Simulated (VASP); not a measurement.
Set up this calculation in VASP 6.6.1, as the native input.

- Task: single point
- Functional: PBE
- Potentials or basis: VASP PAW PBE potentials, release 64 (Na_pv, Bi_d, Au)
- Cutoff: 520 eV
- k mesh: 4 × 4 × 4
- Occupations: gaussian, width 0.1 eV
- Spin: no spin polarisation
- Dipole correction: no
- Further INCAR settings: ALGO = Normal; EDIFF = 1e-06; NBANDS = 32

The structure of Na3BiAu lies in POSCAR:

```
Na3BiAu
1.0
    5.4888974879      0.0000000000      0.0000000000
    0.0000000000      5.4888974879      0.0000000000
    0.0000000000      0.0000000000      5.4888974879
Na Bi Au
3 1 1
Direct
    0.5000000000      0.5000000000      0.0000000000
    0.0000000000      0.5000000000      0.5000000000
    0.5000000000      0.0000000000      0.5000000000
    0.0000000000      0.0000000000      0.0000000000
    0.5000000000      0.5000000000      0.5000000000
```

The cell was built by a generator and needn't be a form met in nature.

The cell isn't the ideal one: species swapped into the Tm3InN type (Pm-3m, No. 221).

One way to write it, as run:

INCAR

```
SYSTEM = Na3BiAu
PREC = Accurate
ENCUT = 520
EDIFF = 1E-6
ISMEAR = 0
SIGMA = 0.1
LREAL = .False.
LASPH = .True.
NELM = 80
ALGO = Normal
ISIF = 2
LWAVE = .False.
LCHARG = .False.
GGA = PE
NBANDS = 32
```

KPOINTS

```
regular mesh
0
Gamma
  4 4 4
  0 0 0
```

Potentials or basis: VASP PAW PBE potentials, release 64 (Na_pv, Bi_d, Au).

Launch:

```console
$ cat potpaw_PBE.64/Na_pv/POTCAR potpaw_PBE.64/Bi_d/POTCAR potpaw_PBE.64/Au/POTCAR > POTCAR
$ mpirun -np 1 vasp_std > vasp.out
```

It gave:

```
Pressure               : 0.0 GPa
Band gap on the k mesh : none (metal or under the smearing width)
```

Caveat: spin-orbit coupling is left out, which moves the levels of the heavy elements.

It took 28 s on 1 thread of Intel(R) Xeon(R) 6975P-C (Granite Rapids), on a shared host, peak memory 0.27 GiB.
